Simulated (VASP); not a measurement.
# Be3TlN (Pm-3m) in VASP: a series of runs

Runs on Be3TlN. Level: PBE. Tasks: single point, relaxation of cell and atoms.

Everything below comes from runs of VASP 6.6.1. Logs are shortened: lines on timing, memory, paths and dates and some standing lists are left out, and cuts for length are marked.

**1. Starting point**

It takes space group Pm-3m (No. 221, cubic). Conventional cell: a = 3.779 Å, b = 3.779 Å, c = 3.779 Å, α = 90.00°, β = 90.00°, γ = 90.00°. Tl (site symmetry m-3m) has 12 Be at 2.67 Å as nearest neighbours. N (site symmetry m-3m) is surrounded by 6 Be at 1.89 Å. Around Be (site symmetry 4/mmm) lie 2 N at 1.89 Å.

The cell comes from a database or a generator and needn't be the stable form of this composition.

**2. Single point, PBE**

File INCAR:

```
ALGO = Normal
EDIFF = 1E-6
ENCUT = 520
GGA = PE
ISIF = 2
ISMEAR = -1
LASPH = T
LCHARG = F
LREAL = F
LWAVE = F
NBANDS = 20
NELM = 60
PREC = Accurate
SIGMA = 0.05
```

File KPOINTS:

```
k-points
0
Gamma
  7 7 7
```

File POSCAR:

```
Be3TlN
1.0
    3.7789151804      0.0000000000      0.0000000000
    0.0000000000      3.7789151804      0.0000000000
    0.0000000000      0.0000000000      3.7789151804
Tl N Be
1 1 3
Direct
    0.0000000000      0.0000000000      0.0000000000
    0.5000000000      0.5000000000      0.5000000000
    0.5000000000      0.0000000000      0.5000000000
    0.5000000000      0.5000000000      0.0000000000
    0.0000000000      0.5000000000      0.5000000000
```

Potentials or basis: VASP PAW PBE potentials, release 64 (Tl_d, N, Be).

Run with:

```bash
cat potpaw_PBE.64/Tl_d/POTCAR potpaw_PBE.64/N/POTCAR potpaw_PBE.64/Be/POTCAR > POTCAR
mpirun -np 1 vasp_std > vasp.out
```

OUTCAR:

```text
EDIFF = 1E-6
   ENCUT = 520
   GGA = PE
   ISIF = 2
   ISMEAR = -1
   LASPH = T
   LREAL = F
   NELM = 60
   PREC = Accurate

 ion  position               nearest neighbor table
   1  0.000  0.000  0.000-   3 2.67   4 2.67   5 2.67   3 2.67   5 2.67   4 2.67   5 2.67   5 2.67
                             3 2.67   4 2.67   3 2.67   4 2.67
   2  0.500  0.500  0.500-   3 1.89   4 1.89   5 1.89   4 1.89   3 1.89   5 1.89
   3  0.500  0.000  0.500-   2 1.89   2 1.89   1 2.67   1 2.67   1 2.67   1 2.67
   4  0.500  0.500  0.000-   2 1.89   2 1.89   1 2.67   1 2.67   1 2.67   1 2.67
   5  0.000  0.500  0.500-   2 1.89   2 1.89   1 2.67   1 2.67   1 2.67   1 2.67

  LATTYP: Found a simple cubic cell.
 ALAT       =     3.7789151804

  Lattice vectors:

 A1 = (   3.7789151804,   0.0000000000,   0.0000000000)
 A2 = (   0.0000000000,   3.7789151804,   0.0000000000)
 A3 = (   0.0000000000,   0.0000000000,   3.7789151804)

Analysis of symmetry for initial positions (statically):
=====================================================================
 Subroutine PRICEL returns:
 Original cell was already a primitive cell.

 Routine SETGRP: Setting up the symmetry group for a
 simple cubic supercell.

 Subroutine GETGRP returns: Found 48 space group operations
 (whereof 48 operations were pure point group operations)
 out of a pool of 48 trial point group operations.

The static configuration has the point symmetry O_h .

Analysis of symmetry for dynamics (positions and initial velocities):
=====================================================================
 Subroutine PRICEL returns:
 Original cell was already a primitive cell.

 Routine SETGRP: Setting up the symmetry group for a
 simple cubic supercell.

 Subroutine GETGRP returns: Found 48 space group operations
 (whereof 48 operations were pure point group operations)
 out of a pool of 48 trial point group operations.

The dynamic configuration has the point symmetry O_h .

 Subroutine INISYM returns: Found 48 space group operations
 (whereof 48 operations are pure point group operations),
 and found     1 'primitive' translations

----------------------------------------------------------------------------------------

                                     Primitive cell

  volume of cell :      53.9637

  direct lattice vectors                    reciprocal lattice vectors
     3.778915180  0.000000000  0.000000000     0.264626209  0.000000000  0.000000000
     0.000000000  3.778915180  0.000000000     0.000000000  0.264626209  0.000000000
     0.000000000  0.000000000  3.778915180     0.000000000  0.000000000  0.264626209

  length of vectors
     3.778915180  3.778915180  3.778915180     0.264626209  0.264626209  0.264626209

  position of ions in fractional coordinates (direct lattice)
     0.000000000  0.000000000  0.000000000
     0.500000000  0.500000000  0.500000000
     0.500000000  0.000000000  0.500000000
     0.500000000  0.500000000  0.000000000
     0.000000000  0.500000000  0.500000000

  ion indices of the primitive-cell ions
   primitive index   ion index
                 1           1
                 2           2
                 3           3
                 4           4
                 5           5

----------------------------------------------------------------------------------------

 KPOINTS: k-points

Automatic generation of k-mesh.
 Grid dimensions read from file:
 generate k-points for:    7    7    7

 Generating k-lattice:

  Cartesian coordinates                     Fractional coordinates (reciprocal lattice)
     0.037803744  0.000000000  0.000000000     0.142857143  0.000000000  0.000000000
     0.000000000  0.037803744  0.000000000     0.000000000  0.142857143  0.000000000
     0.000000000  0.000000000  0.037803744     0.000000000  0.000000000  0.142857143

  Length of vectors
     0.037803744  0.037803744  0.037803744

  Shift w.r.t. Gamma in fractional coordinates (k-lattice)
     0.000000000  0.000000000  0.000000000

 Subroutine IBZKPT returns following result:
 ===========================================

 Found     20 irreducible k-points:

 Following reciprocal coordinates:
            Coordinates               Weight
  0.000000  0.000000  0.000000      1.000000
  0.142857  0.000000  0.000000      6.000000
  0.285714  0.000000  0.000000      6.000000
  0.428571  0.000000  0.000000      6.000000
  0.142857  0.142857  0.000000     12.000000
  0.285714  0.142857  0.000000     24.000000
[... 12 lines left out ...]
  0.428571  0.428571  0.285714     24.000000
  0.428571  0.428571  0.428571      8.000000
   k-points           NKPTS =     20   k-points in BZ     NKDIM =     20   number of bands    NBANDS=     20
   number of dos      NEDOS =    301   number of ions     NIONS =      5
   total plane-waves  NPLWV =  21952
   dimension x,y,z NGX =    28 NGY =   28 NGZ =   28
   dimension x,y,z NGXF=    56 NGYF=   56 NGZF=   56
   ions per type =               1   1   3
   NGX,Y,Z   is equivalent  to a cutoff of  12.32, 12.32, 12.32 a.u.
   NGXF,Y,Z  is equivalent  to a cutoff of  24.64, 24.64, 24.64 a.u.
 SYSTEM =  unknown system
   PREC   = accura    normal or accurate (medium, high low for compatibility)
   ISTART =      0    job   : 0-new  1-cont  2-samecut
   ICHARG =      2    charge: 1-file 2-atom 10-const
   ISPIN  =      1    spin polarized calculation?
   LNONCOLLINEAR =      F non collinear calculations
   LSORBIT =      F    spin-orbit coupling
   LASPH  =      T    aspherical Exc in radial PAW
   ENCUT  =  520.0 eV  38.22 Ry    6.18 a.u.   7.03  7.03  7.03*2*pi/ulx,y,z
   NELM   =     60;   NELMIN=  2; NELMDL= -5     # of ELM steps
   EDIFF  = 0.1E-05   stopping-criterion for ELM
   LREAL  =      F    real-space projection
   EDIFFG = 0.1E-04   stopping-criterion for IOM
   NSW    =      0    number of steps for IOM
   IBRION =     -1    ionic relax: 0-MD 1-quasi-New 2-CG
   NFREE  =      0    steps in history (QN), initial steepest desc. (CG)
   ISIF   =      2    stress and relaxation
   ISYM   =      2    0-nonsym 1-usesym 2-fastsym
   POTIM  = 0.5000    time-step for ionic-motion
   TEBEG  =    0.0;   TEEND  =   0.0 temperature during run
   PSTRESS=    0.0 pullay stress
   NELECT =      24.0000    total number of electrons
   NUPDOWN=      -1.0000    fix difference up-down
   EMIN   =  10.00;   EMAX   =-10.00  energy-range for DOS
   EFERMI =   0.00;   METHOD = LEGACY
   ISMEAR =    -1;   SIGMA  =   0.05  broadening in eV -4-tet -1-fermi 0-gaus
   EFERMI_NEDOS =   21; number of points for ismear=-14 and -15
   IALGO  =     38    algorithm
   IMIX   =      4    mixing-type and parameters
     AMIX     =   0.40;   BMIX     =  1.00
     AMIX_MAG =   1.60;   BMIX_MAG =  1.00
  volume/ion in A,a.u.               =      10.79        72.83
  Fermi-wavevector in a.u.,A,eV,Ry     =   1.249620  2.361440 21.246193  1.561551
  Thomas-Fermi vector in A             =   2.383653
   LORBIT       =      0    0 simple, 1 ext, 2 COOP (PROOUT), +10 PAW based schemes
   GGA     = PE    functional components
   LHFCALC =     F    Hartree Fock is set to
   AEXX    =    0.0000 exact exchange contribution
   IVDW    =     0    specifies the selected vdW correction
   LEPSILON=     F    determine dielectric tensor
   LRPA    =     F    only Hartree local field effects (RPA)
 non-spin polarized calculation
  energy-cutoff  :      520.00
  volume of cell :       53.96
 maximum number of plane-waves:      1467
   NGX = 15   NGY = 15   NGZ = 15

 number of electron      24.0000002 magnetization

 Free energy of the ion-electron system (eV)
  ---------------------------------------------------
  ext. energy  EPLUGINS =         0.00000000
  ---------------------------------------------------
  free energy    TOTEN  =       -20.16950678 eV

  energy without entropy =      -20.15504033  energy(sigma->0) =      -20.16227355

 E-fermi :   8.5877     XC(G=0): -11.1692

 val. band max:        8.5812901430   @ k =   0.1429   0.1429   0.1429
 cond. band min:       8.6628104991   @ k =   0.1429   0.0000   0.0000
 fundamental gap:      0.0815203560
 Fermi energy:         8.5877001963

 k-point     1 :       0.0000    0.0000    0.0000
  band No.  band energies     occupation
      1      -7.8087      2.00000
      2      -3.9700      2.00000
      3      -3.9700      2.00000
      4      -3.6492      2.00000
      5      -3.6492      2.00000
      6      -3.6492      2.00000
[... 12 lines left out ...]
     19      15.4944      0.00000
     20      19.4320      0.00000

 k-point     2 :       0.1429    0.0000    0.0000
  band No.  band energies     occupation
      1      -7.7448      2.00000
      2      -3.9689      2.00000
      3      -3.9258      2.00000
      4      -3.6914      2.00000
      5      -3.6914      2.00000
      6      -3.6467      2.00000
[... 12 lines left out ...]
     19      15.9825      0.00000
     20      19.4458      0.00000

 k-point     3 :       0.2857    0.0000    0.0000
  band No.  band energies     occupation
      1      -7.5907      2.00000
      2      -3.9663      2.00000
      3      -3.8535      2.00000
      4      -3.7825      2.00000
      5      -3.7825      2.00000
      6      -3.6410      2.00000
[... 12 lines left out ...]
     19      16.8854      0.00000
     20      19.4605      0.00000

 k-point     4 :       0.4286    0.0000    0.0000
  band No.  band energies     occupation
      1      -7.4544      2.00000
      2      -3.9642      2.00000
      3      -3.8520      2.00000
      4      -3.8520      2.00000
      5      -3.8412      2.00000
      6      -3.6365      2.00000
[... 337 lines left out ...]
 k-point    19 :       0.4286    0.4286    0.2857
  band No.  band energies     occupation
      1      -7.3279      2.00000
      2      -3.9708      2.00000
      3      -3.9471      2.00000
      4      -3.8569      2.00000
      5      -3.6204      2.00000
      6      -3.4800      2.00000
[... 12 lines left out ...]
     19      16.9945      0.00000
     20      17.0596      0.00000

 k-point    20 :       0.4286    0.4286    0.4286
  band No.  band energies     occupation
      1      -7.2728      2.00000
      2      -4.0236      2.00000
      3      -4.0236      2.00000
      4      -3.9719      2.00000
      5      -3.4742      2.00000
      6      -3.4742      2.00000
[... 12 lines left out ...]
     19      17.1423      0.00000
     20      17.2975      0.00000

------------------------ aborting loop because EDIFF is reached ----------------------------------------

  FORCE on cell =-STRESS in cart. coord.  units (eV):
  Direction    XX          YY          ZZ          XY          YZ          ZX
  --------------------------------------------------------------------------------------
  -------------------------------------------------------------------------------------
  Total       -0.0042722     -0.0042722     -0.0042722      0.0000000     -0.0000000     -0.0000000
  in kB       -0.1268404     -0.1268404     -0.1268404      0.0000000     -0.0000000     -0.0000000
  external PRESSURE =      -0.1268404 kB  Pullay stress =       0.0000000 kB

 VOLUME and BASIS-vectors are now :
 -----------------------------------------------------------------------------
  energy-cutoff  :      520.00
  volume of cell :       53.96
      direct lattice vectors                 reciprocal lattice vectors
     3.778915180  0.000000000  0.000000000     0.264626209  0.000000000  0.000000000
     0.000000000  3.778915180  0.000000000     0.000000000  0.264626209  0.000000000
     0.000000000  0.000000000  3.778915180     0.000000000  0.000000000  0.264626209

 POSITION                                       TOTAL-FORCE (eV/Angst)
 -----------------------------------------------------------------------------------
      0.00000      0.00000      0.00000         0.000000      0.000000      0.000000
      1.88946      1.88946      1.88946         0.000000      0.000000      0.000000
      1.88946      0.00000      1.88946         0.000000      0.000000      0.000000
      1.88946      1.88946      0.00000         0.000000      0.000000      0.000000
      0.00000      1.88946      1.88946         0.000000      0.000000      0.000000
 -----------------------------------------------------------------------------------
    total drift:                               -0.000000      0.000000      0.000000

  FREE ENERGIE OF THE ION-ELECTRON SYSTEM (eV)
  ---------------------------------------------------
  free  energy   TOTEN  =       -20.1695067779 eV

  energy  without entropy=      -20.1550403275  energy(sigma->0) =      -20.16227355
```

Wall time 26 s (1 thread of Intel Xeon Platinum 8259CL at 2.50GHz (Skylake/Cascade Lake), shared host); peak memory 0.16 GiB.

Results:

```
Free energy            : -20.1695 eV
Pressure               : 0.0 GPa
Band gap on the k mesh : none (metal or under the smearing width)
```

Spin-orbit coupling is left out, which matters for the levels of Tl.

[end of part 1 of 2]
